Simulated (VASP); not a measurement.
# B9HN9Cl in VASP: further runs

The runs below take B9HN9Cl through single point, with PBE.

Program: VASP 6.6.1. These are calculated values, not measurements. Logs are shortened: lines on timing, memory, paths and dates and some standing lists are left out, and cuts for length are marked.

## Step 1: The slab as given

The cell holds a slab with vacuum, 20 atoms: a = 7.530 Å, b = 7.530 Å, c = 13.000 Å, α = 90.00°, β = 90.00°, γ = 120.00°.

The cell was built by a generator and needn't be a form met in nature.

## Step 2: Single point, PBE

INCAR reads:

```
PREC = Accurate ; ENCUT = 520
EDIFF = 1E-6 ; ISMEAR = 0
SIGMA = 0.02 ; LREAL = Auto
LASPH = T ; NELM = 100
ALGO = Fast ; ISIF = 2
LWAVE = F ; LCHARG = T
GGA = PE ; LELF = T
LVHAR = T ; NBANDS = 56
```

KPOINTS reads:

```
regular mesh
0
Gamma
  2 2 1
```

POSCAR reads:

```
B9HN9Cl
1.0
    7.5300000000      0.0000000000      0.0000000000
   -3.7650000000      6.5211710000      0.0000000000
    0.0000000000      0.0000000000     13.0000000000
B N Cl H
9 9 1 1
Direct
   -0.0027047407     -0.0008578214      0.0713451538
   -0.0026443452      0.3323131689      0.0710787692
   -0.0025969931      0.6653231452      0.0714243077
    0.3308238120     -0.0011056296      0.0712678462
    0.3307179719      0.3324157578      0.0715636154
    0.3306730563      0.6655203490      0.0713615385
    0.6638965446     -0.0011251047      0.0711986154
    0.6639674594      0.3322177873      0.0712408462
    0.6637303933      0.6654435223      0.0719371538
    0.2195059367      0.1099784073      0.0718325385
    0.2195353413      0.4433508951      0.0712753077
    0.2195415154      0.7766809059      0.0712149231
    0.5528822646      0.1100126036      0.0710164615
    0.5528684656      0.4433656164      0.0715396923
    0.5528774703      0.7766704784      0.0714761538
    0.8861768586      0.1100349922      0.0711020769
    0.8861886092      0.4433203791      0.0709551538
    0.8863096243      0.7767549724      0.0727130769
    0.0728050016      0.8284697641      0.3741535385
    0.0422817424      0.8774421036      0.2833805385
```

Potentials or basis: VASP PAW PBE potentials, release 64 (B, N, Cl, H).

The run is started by

```console
> cat potpaw_PBE.64/B/POTCAR potpaw_PBE.64/N/POTCAR potpaw_PBE.64/Cl/POTCAR potpaw_PBE.64/H/POTCAR > POTCAR
> mpirun -np 1 vasp_std > vasp.out
```

OUTCAR:

```text
PREC = Accurate
   ENCUT = 520
   EDIFF = 1E-6
   ISMEAR = 0
   LREAL = Auto
   LASPH = T
   NELM = 100
   ISIF = 2
   GGA = PE

 ion  position               nearest neighbor table
   1  0.997  0.999  0.071-  16 1.45  10 1.45  18 1.45
   2  0.997  0.332  0.071-  17 1.45  11 1.45  16 1.45
   3  0.997  0.665  0.071-  17 1.45  12 1.45  18 1.45
   4  0.331  0.999  0.071-  13 1.45  12 1.45  10 1.45
   5  0.331  0.332  0.072-  11 1.45  14 1.45  10 1.45
   6  0.331  0.666  0.071-  11 1.45  15 1.45  12 1.45
[... 10 lines left out ...]
  17  0.886  0.443  0.071-   3 1.45   2 1.45   8 1.45
  18  0.886  0.777  0.073-   1 1.45   3 1.45   9 1.45
  19  0.073  0.828  0.374-  20 1.29
  20  0.042  0.877  0.283-  19 1.29

  LATTYP: Found a hexagonal cell.
 ALAT       =     7.5300000000
 C/A-ratio  =     1.7264276228

  Lattice vectors:

 A1 = (   7.5300000000,   0.0000000000,   0.0000000000)
 A2 = (  -3.7650000000,   6.5211710000,   0.0000000000)
 A3 = (   0.0000000000,   0.0000000000,  13.0000000000)

Analysis of symmetry for initial positions (statically):
=====================================================================
 Subroutine PRICEL returns:
 Original cell was already a primitive cell.

 Routine SETGRP: Setting up the symmetry group for a
 hexagonal supercell.

 Subroutine GETGRP returns: Found  1 space group operations
 (whereof  1 operations were pure point group operations)
 out of a pool of 24 trial point group operations.

The static configuration has the point symmetry C_1 .

Analysis of symmetry for dynamics (positions and initial velocities):
=====================================================================
 Subroutine PRICEL returns:
 Original cell was already a primitive cell.

 Routine SETGRP: Setting up the symmetry group for a
 hexagonal supercell.

 Subroutine GETGRP returns: Found  1 space group operations
 (whereof  1 operations were pure point group operations)
 out of a pool of 24 trial point group operations.

The dynamic configuration has the point symmetry C_1 .

 Subroutine INISYM returns: Found  1 space group operations
 (whereof  1 operations are pure point group operations),
 and found     1 'primitive' translations

----------------------------------------------------------------------------------------

                                     Primitive cell

  volume of cell :     638.3574

  direct lattice vectors                    reciprocal lattice vectors
     7.530000000  0.000000000  0.000000000     0.132802125  0.076673346  0.000000000
    -3.765000000  6.521171000  0.000000000     0.000000000  0.153346692  0.000000000
     0.000000000  0.000000000 13.000000000     0.000000000  0.000000000  0.076923077

  length of vectors
     7.530000000  7.529999748 13.000000000     0.153346687  0.153346692  0.076923077

  position of ions in fractional coordinates (direct lattice)
     0.997295259  0.999142179  0.071345154
     0.997355655  0.332313169  0.071078769
     0.997403007  0.665323145  0.071424308
     0.330823812  0.998894370  0.071267846
     0.330717972  0.332415758  0.071563615
     0.330673056  0.665520349  0.071361538
[... 12 lines left out ...]
     0.072805002  0.828469764  0.374153539
     0.042281742  0.877442104  0.283380538

  ion indices of the primitive-cell ions
   primitive index   ion index
                 1           1
                 2           2
                 3           3
                 4           4
                 5           5
                 6           6
[... 12 lines left out ...]
                19          19
                20          20

----------------------------------------------------------------------------------------

 KPOINTS: regular mesh

Automatic generation of k-mesh.
 Grid dimensions read from file:
 generate k-points for:    2    2    1

 Generating k-lattice:

  Cartesian coordinates                     Fractional coordinates (reciprocal lattice)
     0.066401062  0.038336673  0.000000000     0.500000000  0.000000000  0.000000000
     0.000000000  0.076673346  0.000000000     0.000000000  0.500000000  0.000000000
     0.000000000  0.000000000  0.076923077     0.000000000  0.000000000  1.000000000

  Length of vectors
     0.076673343  0.076673346  0.076923077

  Shift w.r.t. Gamma in fractional coordinates (k-lattice)
     0.000000000  0.000000000  0.000000000

 Subroutine IBZKPT returns following result:
 ===========================================

 Found      4 irreducible k-points:

 Following reciprocal coordinates:
            Coordinates               Weight
  0.000000  0.000000  0.000000      1.000000
  0.500000  0.000000  0.000000      1.000000
  0.000000  0.500000  0.000000      1.000000
  0.500000  0.500000  0.000000      1.000000
   k-points           NKPTS =      4   k-points in BZ     NKDIM =      4   number of bands    NBANDS=     56
   number of dos      NEDOS =    301   number of ions     NIONS =     20
   total plane-waves  NPLWV = 307328
   dimension x,y,z NGX =    56 NGY =   56 NGZ =   98
   dimension x,y,z NGXF=   112 NGYF=  112 NGZF=  196
   ions per type =               9   9   1   1
   NGX,Y,Z   is equivalent  to a cutoff of  12.36, 12.36, 12.53 a.u.
   NGXF,Y,Z  is equivalent  to a cutoff of  24.73, 24.73, 25.06 a.u.
 SYSTEM =  unknown system
   PREC   = accura    normal or accurate (medium, high low for compatibility)
   ISTART =      0    job   : 0-new  1-cont  2-samecut
   ICHARG =      2    charge: 1-file 2-atom 10-const
   ISPIN  =      1    spin polarized calculation?
   LNONCOLLINEAR =      F non collinear calculations
   LSORBIT =      F    spin-orbit coupling
   LASPH  =      T    aspherical Exc in radial PAW
   ENCUT  =  520.0 eV  38.22 Ry    6.18 a.u.  14.00 14.00 24.17*2*pi/ulx,y,z
   NELM   =    100;   NELMIN=  2; NELMDL= -5     # of ELM steps
   EDIFF  = 0.1E-05   stopping-criterion for ELM
   LREAL  =      T    real-space projection
   EDIFFG = 0.1E-04   stopping-criterion for IOM
   NSW    =      0    number of steps for IOM
[... 5 lines left out ...]
   TEBEG  =    0.0;   TEEND  =   0.0 temperature during run
   PSTRESS=    0.0 pullay stress
   NELECT =      80.0000    total number of electrons
   NUPDOWN=      -1.0000    fix difference up-down
   EMIN   =  10.00;   EMAX   =-10.00  energy-range for DOS
   EFERMI =   0.00;   METHOD = LEGACY
   ISMEAR =     0;   SIGMA  =   0.02  broadening in eV -4-tet -1-fermi 0-gaus
   EFERMI_NEDOS =   21; number of points for ismear=-14 and -15
   IALGO  =     68    algorithm
   IMIX   =      4    mixing-type and parameters
     AMIX     =   0.40;   BMIX     =  1.00
     AMIX_MAG =   1.60;   BMIX_MAG =  1.00
  volume/ion in A,a.u.               =      31.92       215.39
  Fermi-wavevector in a.u.,A,eV,Ry     =   0.819251  1.548159  9.131847  0.671172
  Thomas-Fermi vector in A             =   1.930022
   LORBIT       =      0    0 simple, 1 ext, 2 COOP (PROOUT), +10 PAW based schemes
   GGA     = PE    functional components
   LHFCALC =     F    Hartree Fock is set to
   AEXX    =    0.0000 exact exchange contribution
   IVDW    =     0    specifies the selected vdW correction
   LEPSILON=     F    determine dielectric tensor
   LRPA    =     F    only Hartree local field effects (RPA)
 non-spin polarized calculation
 RMM-DIIS sequential band-by-band and
 Gauss-broadening in eV      SIGMA  =   0.02
  energy-cutoff  :      520.00
  volume of cell :      638.36
 maximum number of plane-waves:     17178
   NGX = 29   NGY = 29   NGZ = 49

 number of electron      79.9999992 magnetization

 Free energy of the ion-electron system (eV)
  ---------------------------------------------------
  ext. energy  EPLUGINS =         0.00000000
  ---------------------------------------------------
  free energy    TOTEN  =      -164.53901355 eV

  energy without entropy =     -164.53901355  energy(sigma->0) =     -164.53901355

 E-fermi :  -3.5097     XC(G=0):  -3.8817

 val. band max:       -3.6570461366   @ k =   0.0000   0.0000   0.0000
 cond. band min:       0.8033490933   @ k =   0.0000   0.0000   0.0000
 fundamental gap:      4.4603952300
 Fermi energy:        -3.5097356175

 k-point     1 :       0.0000    0.0000    0.0000
  band No.  band energies     occupation
      1     -21.2906      2.00000
      2     -19.3799      2.00000
      3     -19.3678      2.00000
      4     -19.3606      2.00000
      5     -19.3522      2.00000
      6     -19.3476      2.00000
[... 44 lines left out ...]
     51       3.3952      0.00000
     52       3.4891      0.00000

 k-point     2 :       0.5000    0.0000    0.0000
  band No.  band energies     occupation
      1     -20.7744      2.00000
      2     -20.7581      2.00000
      3     -19.7892      2.00000
      4     -19.7844      2.00000
      5     -18.6686      2.00000
      6     -18.3277      2.00000
[... 44 lines left out ...]
     51       3.4842      0.00000
     52       3.5979      0.00000

 k-point     3 :       0.0000    0.5000    0.0000
  band No.  band energies     occupation
      1     -20.7745      2.00000
      2     -20.7581      2.00000
      3     -19.7888      2.00000
      4     -19.7848      2.00000
      5     -18.6686      2.00000
      6     -18.3273      2.00000
[... 44 lines left out ...]
     51       3.4858      0.00000
     52       3.5282      0.00000

 k-point     4 :       0.5000    0.5000    0.0000
  band No.  band energies     occupation
      1     -20.7759      2.00000
      2     -20.7566      2.00000
      3     -19.7880      2.00000
      4     -19.7856      2.00000
      5     -18.6686      2.00000
      6     -18.3280      2.00000
[... 44 lines left out ...]
     51       3.4931      0.00000
     52       3.5447      0.00000
 [bands above 52 left out]

------------------------ aborting loop because EDIFF is reached ----------------------------------------

  FORCE on cell =-STRESS in cart. coord.  units (eV):
  Direction    XX          YY          ZZ          XY          YZ          ZX
  --------------------------------------------------------------------------------------
  -------------------------------------------------------------------------------------
  Total        0.9903955      0.9854478     -0.3659163     -0.0014317      0.0207177     -0.0634705
  in kB        2.4857379      2.4733199     -0.9183926     -0.0035934      0.0519983     -0.1593010
  external PRESSURE =       1.3468884 kB  Pullay stress =       0.0000000 kB

 VOLUME and BASIS-vectors are now :
 -----------------------------------------------------------------------------
  energy-cutoff  :      520.00
  volume of cell :      638.36
      direct lattice vectors                 reciprocal lattice vectors
     7.530000000  0.000000000  0.000000000     0.132802125  0.076673346  0.000000000
    -3.765000000  6.521171000  0.000000000     0.000000000  0.153346692  0.000000000
     0.000000000  0.000000000 13.000000000     0.000000000  0.000000000  0.076923077

 POSITION                                       TOTAL-FORCE (eV/Angst)
 -----------------------------------------------------------------------------------
      3.74786      6.51558      0.92749        -0.002451      0.000451      0.000879
      6.25893      2.16707      0.92402        -0.002336      0.004611      0.000398
      5.00550      4.33869      0.92852         0.002128     -0.000746      0.001048
     -1.26973      6.51396      0.92648         0.001217     -0.003429      0.000401
      1.23876      2.16774      0.93033        -0.000623      0.001803      0.000067
     -0.01572      4.33997      0.92770        -0.003012      0.000659      0.000596
[... 12 lines left out ...]
     -2.57097      5.40259      4.86400        -0.038444      0.034690     -0.111643
     -2.98519      5.72195      3.68395         0.031396     -0.041289      0.105681
 -----------------------------------------------------------------------------------
    total drift:                               -0.001320     -0.000575     -0.001024

  FREE ENERGIE OF THE ION-ELECTRON SYSTEM (eV)
  ---------------------------------------------------
  free  energy   TOTEN  =      -164.5390135536 eV

  energy  without entropy=     -164.5390135536  energy(sigma->0) =     -164.53901355
```

It took 3.2 min on 1 thread of Intel Xeon Platinum 8488C (Sapphire Rapids), shared host; peak memory 0.7 GiB.

What came out:

* Free energy: -164.5390 eV
* Largest force: 0.123 eV/Å
* Band gap on the k mesh: 4.46 eV, direct

Forces on the atoms (eV/Å):
```
B   -0.002  0.000  0.001
B   -0.002  0.005  0.000
B    0.002 -0.001  0.001
B    0.001 -0.003  0.000
B   -0.001  0.002  0.000
B   -0.003  0.001  0.001
B   -0.002  0.003  0.001
B    0.003  0.000  0.000
B    0.001 -0.002  0.001
N    0.002  0.001  0.001
N    0.004 -0.002  0.000
N    0.001  0.001 -0.004
N   -0.002  0.003  0.001
N    0.001 -0.001  0.001
N    0.002  0.000  0.000
N    0.002  0.000  0.000
N   -0.001  0.000  0.001
N    0.002  0.000  0.001
Cl  -0.038  0.035 -0.112
H    0.031 -0.041  0.106
```

Levels at points of the mesh, in eV from the valence-band top:
```
           k point  band 38  band 39  band 40  band 41  band 42  band 43
(0.00, 0.00, 0.00)    -1.35    -0.01     0.00     4.46     4.66     4.67
(0.50, 0.00, 0.00)    -1.06    -1.05    -0.90     4.71     5.00     5.43
(0.00, 0.50, 0.00)    -1.06    -1.05    -0.90     4.70     5.01     5.44
(0.50, 0.50, 0.00)    -1.06    -1.05    -0.90     4.77     4.93     5.45
```

Caveat: the k mesh is coarse (spacing up to 0.48 Å⁻¹), so the values aren't converged. A hybrid or GW would open this gap; PBE tends to underestimate it.

## Step 3: Single point, PBE

INCAR reads:

```
SYSTEM = B9HN9Cl
PREC = Accurate
ENCUT = 520
EDIFF = 1E-6
ISMEAR = 0
SIGMA = 0.02
LREAL = Auto
LASPH = .True.
NELM = 100
ALGO = Fast
ISIF = 2
LWAVE = .False.
LCHARG = .False.
GGA = PE
NBANDS = 56
```

KPOINTS reads:

```
Automatic mesh
0
Gamma
  2 2 1
  0 0 0
```

POSCAR reads:

```
B9HN9Cl
1.0
    7.5300000000      0.0000000000      0.0000000000
   -3.7650000000      6.5211710000      0.0000000000
    0.0000000000      0.0000000000     13.0000000000
B N Cl H
9 9 1 1
Direct
   -0.0002953054      0.0009265207      0.0717830000
   -0.0004860167      0.3336874620      0.0708442308
   -0.0002946386      0.6667034188      0.0716774615
    0.3328319981      0.0004499192      0.0709120769
    0.3326993194      0.3337580014      0.0709896923
    0.3327427856      0.6669092100      0.0710483077
    0.6660073492      0.0003565311      0.0711933846
    0.6659494237      0.3335841063      0.0711061538
    0.6656189492      0.6667892929      0.0725116154
    0.2216290424      0.1115058937      0.0708010769
    0.2216219084      0.4448156627      0.0708435385
    0.2216938602      0.7781314123      0.0708466923
    0.5549696489      0.1114221664      0.0707640769
    0.5549544908      0.4448431118      0.0713976923
    0.5549821791      0.7781324857      0.0715000000
    0.8882476387      0.1114474686      0.0710832308
    0.8882670653      0.4447166007      0.0709156923
    0.8884510327      0.7782037919      0.0747456923
    0.0581835712      0.8436609008      0.3593783846
   -0.0222324716      0.8175151365      0.2687352308
```

Potentials or basis: VASP PAW PBE potentials, release 64 (B, N, Cl, H).

The run is started by

```console
> cat potpaw_PBE.64/B/POTCAR potpaw_PBE.64/N/POTCAR potpaw_PBE.64/Cl/POTCAR potpaw_PBE.64/H/POTCAR > POTCAR
> mpirun -np 1 vasp_std > vasp.out
```

It took 3.1 min on 1 thread of Intel Xeon Platinum 8488C (Sapphire Rapids), shared host; peak memory 0.69 GiB.

It converged, with:

| Quantity | Value |
| --- | --- |
| Free energy | -164.5515 eV |
| Largest force | 0.138 eV/Å |
| Band gap on the k mesh | 4.55 eV, direct |

Forces on the atoms (eV/Å):
```
B   -0.013 -0.003  0.006
B   -0.020  0.007  0.001
B    0.009 -0.009  0.013
B    0.020 -0.018  0.002
B    0.002  0.009 -0.001
B   -0.012  0.015  0.000
B   -0.006  0.003  0.003
B    0.020 -0.002  0.001
B   -0.001  0.005  0.004
N    0.004  0.003  0.003
N    0.011 -0.010  0.001
N   -0.012  0.001 -0.011
N   -0.018  0.014  0.001
N    0.001 -0.006  0.005
N    0.009 -0.012  0.003
N    0.020  0.003 -0.001
N   -0.002  0.010  0.000
N    0.010 -0.001 -0.016
Cl  -0.062 -0.019 -0.122
H    0.041  0.008  0.110
```

Levels at points of the mesh, in eV from the valence-band top:
```csv
k point,band 36,band 37,band 38,band 39,band 40,band 41,band 42,band 43,band 44,band 45
"(0.00, 0.00, 0.00)",-1.78,-1.36,-1.36,-0.03,0.00,4.55,4.65,4.66,5.68,6.11
"(0.50, 0.00, 0.00)",-1.12,-1.06,-1.06,-1.05,-0.91,4.76,5.12,5.40,5.45,5.46
"(0.00, 0.50, 0.00)",-1.12,-1.07,-1.05,-1.05,-0.90,4.76,5.11,5.42,5.43,5.46
"(0.50, 0.50, 0.00)",-1.12,-1.06,-1.06,-1.05,-0.91,4.76,5.11,5.42,5.43,5.46
```

Caveat: the k mesh is coarse (spacing up to 0.48 Å⁻¹), so the values aren't converged. Expect the measured gap to be larger: semilocal functionals such as PBE lack the derivative discontinuity.

(Continued in part 2 of 2.)
